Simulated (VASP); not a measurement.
Input of a VASP 6.6.1 run:

File INCAR:

```
SYSTEM = CuF2
  PREC = Accurate
  ENCUT = 520
  EDIFF = 1E-7
  ISMEAR = 0
  SIGMA = 0.05
  LREAL = .FALSE.
  LASPH = .TRUE.
  NELM = 80
  ALGO = Normal
  ISIF = 2
  LWAVE = .FALSE.
  LCHARG = .FALSE.
  ISPIN = 2
  MAGMOM = 0.6 -0.3 0 0 0 0
  LORBIT = 11
  LMAXMIX = 4
  LDAU = .TRUE.
  LDAUTYPE = 2
  LDAUL = 2 -1
  LDAUU = 8 0
  LDAUJ = 0 0
  LDAUPRINT = 1
  GGA = PS
  NBANDS = 38
```

Contents of KPOINTS:

```
regular mesh
0
G
  6 6 5
  0 0 0
```

Contents of POSCAR:

```
CuF2
1.0
    2.5913920700      1.5901404000      3.6580075800
    2.5913920700     -1.5901404000      3.6580075800
    5.1878916800      0.0000000000      0.0000000000
Cu F
2 4
Direct
    0.0000000000      0.0000000000      0.0000000000
    0.5000000000      0.5000000000      0.5000000000
    0.1444500000      0.1444500000      0.5434500000
    0.6444500000      0.6444500000      0.0434500000
    0.3555500000      0.3555500000      0.9565500000
    0.8555500000      0.8555500000      0.4565500000
```

Potentials or basis: VASP PAW PBE potentials, release 64 (Cu, F).

The run is started by

```console
$ cat potpaw_PBE.64/Cu/POTCAR potpaw_PBE.64/F/POTCAR > POTCAR
$ mpirun -np 1 vasp_std > vasp.out
```

Estimate the largest force.

2.111 eV/Å.

Estimate the pressure.

-1.8 GPa.

Predict the site moments.

Cu +0.87, -0.87; F +0.01, -0.01 μB.

What does it give for the band gap on the k mesh?

3.06 eV.

Forces in eV/Å, atoms in the order of the input:
```
Cu   0.000  0.000  0.000
Cu   0.000  0.000  0.000
F   -0.080  0.000 -2.110
F   -0.080  0.000 -2.110
F    0.080  0.000  2.110
F    0.080  0.000  2.110
```

Caveat: the PAW data sets were made with another functional, which shifts forces and pressure a little; an odd mesh through Γ misses points on the zone boundary, where band edges often lie. The state reached can hang on the start; a lower one may exist.

Cost: the PBEsol+U single point behind this (6 atoms in its input) needed 6.4 min of wall time on one MPI rank of Intel Xeon 6975P-C (Granite Rapids). The host was shared with other jobs.
